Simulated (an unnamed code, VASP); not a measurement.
# ZnOs2 (Os-Zn-Os stack, (111) layers) in two plane-wave programs, part 2 of 2

One calculation is typed for both programs; each brings its own data sets. How far apart do they land? The structure shown is the start of the unnamed-code relaxation below; VASP solves that cell, so the two are compared at the walk's first step.

VASP 6.6.1 and the unnamed code.

So far: Starting point; the unnamed code: relaxation, LDA; VASP: single point, LDA, start cell.

**3. VASP: single point, LDA, start cell (continued)**

Level of this step: VASP Kohn-Sham DFT of a periodic cell, LDA, VASP PAW LDA potentials, recommended; plane waves and PAW (Os, Zn) (VASP).

Numbers of over 12 decimals in the logs are rounded to 6 here.

From OUTCAR (step 3):

```text
 ion  position               nearest neighbor table
   1  0.000  0.000  0.170-   3 2.65   3 2.65   3 2.65
   2  0.667  0.333  0.303-   3 2.65   3 2.65   3 2.65
   3  0.333  0.667  0.236-   2 2.65   2 2.65   1 2.65   1 2.65   1 2.65   2 2.65

----------------------------------------------------------------------------------------

  volume of cell :     192.0099

  direct lattice vectors                    reciprocal lattice vectors
     2.597296458  0.000000000  0.000000000     0.385015733  0.222288937  0.000000000
    -1.298648229  2.249324714  0.000000000     0.000000000  0.444577874  0.000000000
     0.000000000  0.000000000 32.866239761     0.000000000  0.000000000  0.030426359

 Following reciprocal coordinates:
            Coordinates               Weight
  0.000000  0.000000  0.000000      1.000000
  0.083333  0.000000  0.000000      6.000000
  0.166667  0.000000  0.000000      6.000000
  0.250000  0.000000  0.000000      6.000000
  0.333333 -0.000000  0.000000      6.000000
  0.416667  0.000000  0.000000      6.000000
  0.500000  0.000000  0.000000      3.000000
  0.083333  0.083333  0.000000      6.000000
  0.166667  0.083333  0.000000     12.000000
  0.250000  0.083333  0.000000     12.000000
  0.333333  0.083333  0.000000     12.000000
  0.416667  0.083333  0.000000     12.000000
  0.166667  0.166667  0.000000      6.000000
  0.250000  0.166667  0.000000     12.000000
  0.333333  0.166667  0.000000     12.000000
  0.416667  0.166667  0.000000      6.000000
  0.250000  0.250000  0.000000      6.000000
  0.333333  0.250000  0.000000     12.000000
  0.333333  0.333333  0.000000      2.000000
   k-points           NKPTS =     19   k-points in BZ     NKDIM =     19   number of bands    NBANDS=     21
   number of dos      NEDOS =    301   number of ions     NIONS =      3
   total plane-waves  NPLWV = 100000
[...]
6      -9.9202      2.00000
      7      -8.7226      2.00000
      8      -8.0983      2.00000
      9      -6.8892      2.00000
     10      -5.7559      2.00000
     11      -5.6687      2.00000
     12      -5.3444      2.00000
     13      -4.6210      2.00000
     14      -2.8198     -0.06084
     15      -2.6806     -0.01023
     16      -1.6603     -0.00000
     17      -1.5600     -0.00000
     18      -0.9931     -0.00000
     19       1.9233      0.00000
     20       4.5891      0.00000
     21       5.3112      0.00000

 k-point    11 :       0.3333    0.0833    0.0000
  band No.  band energies     occupation
      1     -11.4941      2.00000
      2     -11.1894      2.00000
      3     -10.8765      2.00000
      4     -10.3678      2.00000
      5     -10.1851      2.00000
      6      -9.3238      2.00000
      7      -8.8561      2.00000
      8      -8.3826      2.00000
      9      -7.2929      2.00000
     10      -5.9430      2.00000
     11      -4.2595      2.00000
     12      -3.8932      2.00000
     13      -3.6742      2.00045
     14      -3.1799      1.57503
     15      -2.9772      0.11939
     16      -0.8150     -0.00000
     17       0.1130     -0.00000
     18       0.4721     -0.00000
     19       2.2171      0.00000
     20       4.4415      0.00000
     21       5.9155      0.00000

 k-point    12 :       0.4167    0.0833    0.0000
  band No.  band energies     occupation
      1     -11.5526      2.00000
      2     -11.2819      2.00000
      3     -10.8695      2.00000
      4     -10.4003      2.00000
      5      -9.9850      2.00000
      6      -9.3295      2.00000
      7      -8.9244      2.00000
      8      -8.0847      2.00000
      9      -7.4554      2.00000
     10      -5.9140      2.00000
     11      -3.8823      2.00000
     12      -3.4158      2.05120
     13      -3.1327      1.21692
     14      -2.5214     -0.00028
     15      -2.4584     -0.00005
     16      -0.4389     -0.00000
     17       0.4792     -0.00000
     18       1.6303      0.00000
     19       2.9405      0.00000
     20       5.4709      0.00000
     21       6.3850      0.00000

 k-point    13 :       0.1667    0.1667    0.0000
  band No.  band energies     occupation
      1     -11.3977      2.00000
      2     -11.0188      2.00000
      3     -10.9585      2.00000
      4     -10.8827      2.00000
      5     -10.3426      2.00000
      6      -9.8720      2.00000
      7      -8.1606      2.00000
      8      -7.1828      2.00000
      9      -6.9638      2.00000
     10      -6.9377      2.00000
     11      -6.3801      2.00000
     12      -5.4248      2.00000
     13      -4.7811      2.00000
     14      -2.9657      0.07634
     15      -2.8957     -0.05996
     16      -1.6809     -0.00000
     17      -1.5283     -0.00000
     18      -0.9420     -0.00000
     19       1.9371      0.00000
     20       4.4441      0.00000
     21       5.2014      0.00000

------------------------ aborting loop because EDIFF is reached ----------------------------------------

  FORCE on cell =-STRESS in cart. coord.  units (eV):
  Direction    XX          YY          ZZ          XY          YZ          ZX
  --------------------------------------------------------------------------------------
  augment    73.64688    73.64688    75.93100     0.00000    -0.00000     0.00000
  -------------------------------------------------------------------------------------
  Total        0.2194121      0.2194121      0.2590561     -0.0000000      0.0000000      0.0000000
  in kB        1.8308279      1.8308279      2.1616269     -0.0000000      0.0000000      0.0000000
  external PRESSURE =       1.9410942 kB  Pullay stress =       0.0000000 kB

 VOLUME and BASIS-vectors are now :
 -----------------------------------------------------------------------------
  energy-cutoff  :      520.00
  volume of cell :      192.01
      direct lattice vectors                 reciprocal lattice vectors
     2.597296458  0.000000000  0.000000000     0.385015733  0.222288937  0.000000000
    -1.298648229  2.249324714  0.000000000     0.000000000  0.444577874  0.000000000
     0.000000000  0.000000000 32.866239761     0.000000000  0.000000000  0.030426359

 POSITION                                       TOTAL-FORCE (eV/Angst)
 -----------------------------------------------------------------------------------
      0.00000      0.00000      5.58513         0.000000     -0.000000     -0.069003
      1.29865      0.74977      9.94799         0.000000      0.000000      0.069003
     -0.00000      1.49955      7.76656        -0.000000      0.000000     -0.000000
 -----------------------------------------------------------------------------------
    total drift:                                0.000000     -0.000000     -0.000279

  FREE ENERGIE OF THE ION-ELECTRON SYSTEM (eV)
  ---------------------------------------------------
  free  energy   TOTEN  =       -24.2414047277 eV

  energy  without entropy=      -24.2366174456  energy(sigma->0) =      -24.23980897

 vacuum level on the upper side and lower side of the slab         2.845         2.845

[... 6 further parts left out ...]
```

The run ends at a pressure of 0.19 GPa, with forces up to 0.069 eV/Å.

**4. Differences**

Known differences besides the potentials themselves: the two LDA forms differ slightly; the unnamed code cuts the interaction across the vacuum, VASP repeats the sheet with a dipole correction (LDIPOL); the data sets hold 52 valence electrons in the unnamed code (on norm-conserving files, of PseudoDojo where its log says so) and 28 in VASP; the cutoff is 1142.88 eV in the unnamed code and 520 eV in VASP; VASP's log shows a relativistic correction to its local exchange, the unnamed code's none. Total energies have different zeros and are not compared.

Forces (eV/Å; atoms numbered as in POSCAR):

```csv
atom,"unnamed code x, y, z","VASP x, y, z"
Os1,"0.000, 0.000, -0.002","0.000, 0.000, -0.069"
Os2,"0.000, 0.000, 0.002","0.000, 0.000, 0.069"
Zn3,"0.000, 0.000, 0.000","0.000, 0.000, 0.000"
```

The forces differ by 31 meV/Å r.m.s., where the r.m.s. force is 0.001 eV/Å in the unnamed code and 0.033 eV/Å in VASP: the atoms lie near their places of rest in the unnamed code, so a percentage would say little (all taken over all components). Where the cell holds vacuum, a pressure given here is an average over it and none of the material.

**5. Summary of results**

| Property | Result |
| --- | --- |
| r.m.s. force difference (single point, LDA, start cell) | 31 meV/Å |

**Reading.** The r.m.s. force difference is 31 meV/Å (single point, LDA, start cell), beyond the 12 meV/Å picked in this series as the mark of a large difference. The data sets hold unlike numbers of valence electrons (52 in the unnamed code and 28 in VASP), so part of the differences may come from the potentials. What causes the difference of the single point, LDA, start cell pair stays open here. How closely two codes agree says nothing of how well the functional describes the real material.

Wall times of the underlying runs (LDA, ZnOs2, 3 atoms, k-mesh 12×12×1), on shared hosts:

| program | run | cutoff | hardware | wall time |
| --- | --- | --- | --- | --- |
| VASP | SCF | 520 eV | 1 MPI rank of an x86-64 processor (model not recorded) | not given |
| unnamed code | cell relaxation | 1142.9 eV | 8 threads of Arm Neoverse V2 | 25 s |

[Lines on the potential files, build, host, timing and source positions are cut from VASP's logs without a mark.]

[Logs are printed without paths, hosts, clocks, repeated set-up lines and the standing remarks that a program may print on its own settings, such as how far it seeks lower states.]

[Hosts, paths, dates, database ids (printed as entryN), source tags and the programs' standing remarks are cut or masked in the printed files.]

[VASP runs that did not converge can be left out without a line of their own.]
